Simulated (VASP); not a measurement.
# ScGa3 (Pm-3m) in VASP: notebook, part 2 of 2

VASP 6.6.1. The steps go on from the part before.

### Step 4. Single point, PBEsol

This run uses another cell than the first one, of 16.63 Å³/atom.

Input file INCAR:

```
  ALGO = Normal
  EDIFF = 1E-6
  ENCUT = 500
  GGA = PS
  GGA_COMPAT = False
  ISIF = 2
  ISMEAR = -1
  LASPH = True
  LCHARG = True
  LELF = True
  LREAL = False
  LVHAR = True
  LWAVE = False
  NBANDS = 33
  NELM = 120
  PREC = Accurate
  SIGMA = 0.1
```

Input file KPOINTS:

```
k-points
0
Gamma
  6 6 6
```

Input file POSCAR:

```
ScGa3
1.0
    4.0514694956      0.0000000000      0.0000000000
    0.0000000000      4.0514694956      0.0000000000
    0.0000000000      0.0000000000      4.0514694956
Sc Ga
1 3
Direct
    0.0000000000      0.0000000000      0.0000000000
    0.0000000000      0.5000000000      0.5000000000
    0.5000000000      0.0000000000      0.5000000000
    0.5000000000      0.5000000000      0.0000000000
```

Potentials or basis: VASP PAW PBE potentials, release 64 (Sc_sv, Ga_d).

Started as:

```sh
cat potpaw_PBE.64/Sc_sv/POTCAR potpaw_PBE.64/Ga_d/POTCAR > POTCAR
mpirun -np 1 vasp_std > vasp.out
```

OUTCAR:

```text
EDIFF = 1E-6
   ENCUT = 500
   GGA = PS
   ISIF = 2
   ISMEAR = -1
   LASPH = True
   LREAL = False
   NELM = 120
   PREC = Accurate

 ion  position               nearest neighbor table
   1  0.000  0.000  0.000-   2 2.86   3 2.86   4 2.86   2 2.86   3 2.86   2 2.86   4 2.86   2 2.86
                             3 2.86   4 2.86   3 2.86   4 2.86
   2  0.000  0.500  0.500-   1 2.86   3 2.86   4 2.86   1 2.86   4 2.86   1 2.86   3 2.86   1 2.86
                             3 2.86   4 2.86   4 2.86   3 2.86
   3  0.500  0.000  0.500-   1 2.86   2 2.86   4 2.86   1 2.86   4 2.86   2 2.86   4 2.86   4 2.86
                             1 2.86   2 2.86   1 2.86   2 2.86
   4  0.500  0.500  0.000-   1 2.86   2 2.86   3 2.86   2 2.86   3 2.86   1 2.86   3 2.86   3 2.86
                             1 2.86   2 2.86   2 2.86   1 2.86

  LATTYP: Found a simple cubic cell.
 ALAT       =     4.0514694956

  Lattice vectors:

 A1 = (   4.0514694956,   0.0000000000,   0.0000000000)
 A2 = (   0.0000000000,   4.0514694956,   0.0000000000)
 A3 = (   0.0000000000,   0.0000000000,   4.0514694956)

Analysis of symmetry for initial positions (statically):
=====================================================================
 Subroutine PRICEL returns:
 Original cell was already a primitive cell.

 Routine SETGRP: Setting up the symmetry group for a
 simple cubic supercell.

 Subroutine GETGRP returns: Found 48 space group operations
 (whereof 48 operations were pure point group operations)
 out of a pool of 48 trial point group operations.

The static configuration has the point symmetry O_h .

Analysis of symmetry for dynamics (positions and initial velocities):
=====================================================================
 Subroutine PRICEL returns:
 Original cell was already a primitive cell.

 Routine SETGRP: Setting up the symmetry group for a
 simple cubic supercell.

 Subroutine GETGRP returns: Found 48 space group operations
 (whereof 48 operations were pure point group operations)
 out of a pool of 48 trial point group operations.

The dynamic configuration has the point symmetry O_h .

 Subroutine INISYM returns: Found 48 space group operations
 (whereof 48 operations are pure point group operations),
 and found     1 'primitive' translations

----------------------------------------------------------------------------------------

                                     Primitive cell

  volume of cell :      66.5025

  direct lattice vectors                    reciprocal lattice vectors
     4.051469496  0.000000000  0.000000000     0.246824023  0.000000000  0.000000000
     0.000000000  4.051469496  0.000000000     0.000000000  0.246824023  0.000000000
     0.000000000  0.000000000  4.051469496     0.000000000  0.000000000  0.246824023

  length of vectors
     4.051469496  4.051469496  4.051469496     0.246824023  0.246824023  0.246824023

  position of ions in fractional coordinates (direct lattice)
     0.000000000  0.000000000  0.000000000
     0.000000000  0.500000000  0.500000000
     0.500000000  0.000000000  0.500000000
     0.500000000  0.500000000  0.000000000

  ion indices of the primitive-cell ions
   primitive index   ion index
                 1           1
                 2           2
                 3           3
[... 25 lines left out ...]

 Found     20 irreducible k-points:

 Following reciprocal coordinates:
            Coordinates               Weight
  0.000000  0.000000  0.000000      1.000000
  0.166667  0.000000  0.000000      6.000000
  0.333333  0.000000  0.000000      6.000000
  0.500000  0.000000  0.000000      3.000000
  0.166667  0.166667  0.000000     12.000000
  0.333333  0.166667  0.000000     24.000000
[... 12 lines left out ...]
  0.500000  0.500000  0.333333      6.000000
  0.500000  0.500000  0.500000      1.000000
   k-points           NKPTS =     20   k-points in BZ     NKDIM =     20   number of bands    NBANDS=     33
   number of dos      NEDOS =    301   number of ions     NIONS =      4
   total plane-waves  NPLWV =  27000
   dimension x,y,z NGX =    30 NGY =   30 NGZ =   30
   dimension x,y,z NGXF=    60 NGYF=   60 NGZF=   60
   ions per type =               1   3
   NGX,Y,Z   is equivalent  to a cutoff of  12.31, 12.31, 12.31 a.u.
   NGXF,Y,Z  is equivalent  to a cutoff of  24.62, 24.62, 24.62 a.u.
 SYSTEM =  unknown system
   PREC   = accura    normal or accurate (medium, high low for compatibility)
   ISTART =      0    job   : 0-new  1-cont  2-samecut
   ICHARG =      2    charge: 1-file 2-atom 10-const
   ISPIN  =      1    spin polarized calculation?
   LNONCOLLINEAR =      F non collinear calculations
   LSORBIT =      F    spin-orbit coupling
   LASPH  =      T    aspherical Exc in radial PAW
   ENCUT  =  500.0 eV  36.75 Ry    6.06 a.u.   7.39  7.39  7.39*2*pi/ulx,y,z
   NELM   =    120;   NELMIN=  2; NELMDL= -5     # of ELM steps
   EDIFF  = 0.1E-05   stopping-criterion for ELM
   LREAL  =      F    real-space projection
   EDIFFG = 0.1E-04   stopping-criterion for IOM
   NSW    =      0    number of steps for IOM
   IBRION =     -1    ionic relax: 0-MD 1-quasi-New 2-CG
   NFREE  =      0    steps in history (QN), initial steepest desc. (CG)
   ISIF   =      2    stress and relaxation
   ISYM   =      2    0-nonsym 1-usesym 2-fastsym
   POTIM  = 0.5000    time-step for ionic-motion
   TEBEG  =    0.0;   TEEND  =   0.0 temperature during run
   PSTRESS=    0.0 pullay stress
   NELECT =      50.0000    total number of electrons
   NUPDOWN=      -1.0000    fix difference up-down
   EMIN   =  10.00;   EMAX   =-10.00  energy-range for DOS
   EFERMI =   0.00;   METHOD = LEGACY
   ISMEAR =    -1;   SIGMA  =   0.10  broadening in eV -4-tet -1-fermi 0-gaus
   EFERMI_NEDOS =   21; number of points for ismear=-14 and -15
   IALGO  =     38    algorithm
   IMIX   =      4    mixing-type and parameters
     AMIX     =   0.40;   BMIX     =  1.00
     AMIX_MAG =   1.60;   BMIX_MAG =  1.00
  volume/ion in A,a.u.               =      16.63       112.20
  Fermi-wavevector in a.u.,A,eV,Ry     =   1.488626  2.813095 30.150610  2.216007
  Thomas-Fermi vector in A             =   2.601637
   LORBIT       =      0    0 simple, 1 ext, 2 COOP (PROOUT), +10 PAW based schemes
   GGA     = PS    functional components
   LHFCALC =     F    Hartree Fock is set to
   AEXX    =    0.0000 exact exchange contribution
   IVDW    =     0    specifies the selected vdW correction
   LEPSILON=     F    determine dielectric tensor
   LRPA    =     F    only Hartree local field effects (RPA)
 non-spin polarized calculation
  energy-cutoff  :      500.00
  volume of cell :       66.50
 maximum number of plane-waves:      1743
 NGX is ok and might be reduce to    30
   NGX = 15   NGY = 15   NGZ = 15

 number of electron      50.0000066 magnetization

 Free energy of the ion-electron system (eV)
  ---------------------------------------------------
  ext. energy  EPLUGINS =         0.00000000
  ---------------------------------------------------
  free energy    TOTEN  =       -18.91124156 eV

  energy without entropy =      -18.87042307  energy(sigma->0) =      -18.89083231

 E-fermi :   6.6261     XC(G=0): -11.7891

 val. band max:        6.5352522809   @ k =   0.3333   0.3333   0.0000
 cond. band min:       6.8088058384   @ k =   0.5000   0.3333   0.1667
 fundamental gap:      0.2735535575
 Fermi energy:         6.6261159267

 k-point     1 :       0.0000    0.0000    0.0000
  band No.  band energies     occupation
      1     -42.4007      2.00000
      2     -21.1829      2.00000
      3     -21.1829      2.00000
      4     -21.1829      2.00000
      5      -8.5496      2.00000
      6      -8.5187      2.00000
[... 709 lines left out ...]
     32      10.4278      0.00000
     33      17.3566      0.00000

------------------------ aborting loop because EDIFF is reached ----------------------------------------

  FORCE on cell =-STRESS in cart. coord.  units (eV):
  Direction    XX          YY          ZZ          XY          YZ          ZX
  --------------------------------------------------------------------------------------
  -------------------------------------------------------------------------------------
  Total        0.0824537      0.0824537      0.0824537      0.0000000      0.0000000     -0.0000000
  in kB        1.9864738      1.9864738      1.9864738      0.0000000      0.0000000     -0.0000000
  external PRESSURE =       1.9864738 kB  Pullay stress =       0.0000000 kB

 VOLUME and BASIS-vectors are now :
 -----------------------------------------------------------------------------
  energy-cutoff  :      500.00
  volume of cell :       66.50
      direct lattice vectors                 reciprocal lattice vectors
     4.051469496  0.000000000  0.000000000     0.246824023  0.000000000  0.000000000
     0.000000000  4.051469496  0.000000000     0.000000000  0.246824023  0.000000000
     0.000000000  0.000000000  4.051469496     0.000000000  0.000000000  0.246824023

 POSITION                                       TOTAL-FORCE (eV/Angst)
 -----------------------------------------------------------------------------------
      0.00000      0.00000      0.00000         0.000000      0.000000      0.000000
      0.00000      2.02573      2.02573         0.000000      0.000000      0.000000
      2.02573      0.00000      2.02573         0.000000      0.000000      0.000000
      2.02573      2.02573      0.00000         0.000000      0.000000      0.000000
 -----------------------------------------------------------------------------------
    total drift:                                0.000000      0.000000     -0.000000

  FREE ENERGIE OF THE ION-ELECTRON SYSTEM (eV)
  ---------------------------------------------------
  free  energy   TOTEN  =       -18.9112415555 eV

  energy  without entropy=      -18.8704230707  energy(sigma->0) =      -18.89083231
```

stdout:

```text
POSCAR found type information on POSCAR ScGa
 POSCAR found :  2 types and       4 ions
 scaLAPACK will be used
 -----------------------------------------------------------------------------
|                                                                             |
|                                                                             |
|     You enforced a specific xc type in the INCAR file but a different       |
|     I HOPE YOU KNOW WHAT YOU ARE DOING!                                     |
|                                                                             |
 -----------------------------------------------------------------------------

 LDA part: xc-table for (Slater+PW92), standard interpolation
 POSCAR, INCAR and KPOINTS ok, starting setup
 FFT: planning ... GRIDC
 FFT: planning ... GRID_SOFT
 FFT: planning ... GRID
 WAVECAR not read
 entering main loop
```

It took 38 s on 1 thread of Intel Xeon Platinum 8375C at 2.90GHz (Ice Lake), shared host; peak memory 0.18 GiB.

Results:

| Property | Result |
| --- | --- |
| Free energy | -18.9112 eV |
| Pressure | 0.2 GPa |
| Band gap on the k mesh | zero (bands 25 and 26 overlap by 3.58 eV) |

Caveat: the PAW data sets were made with another functional, which shifts forces and pressure a little.

The gap in the log of VASP goes by the Fermi energy; the results here count the filled bands.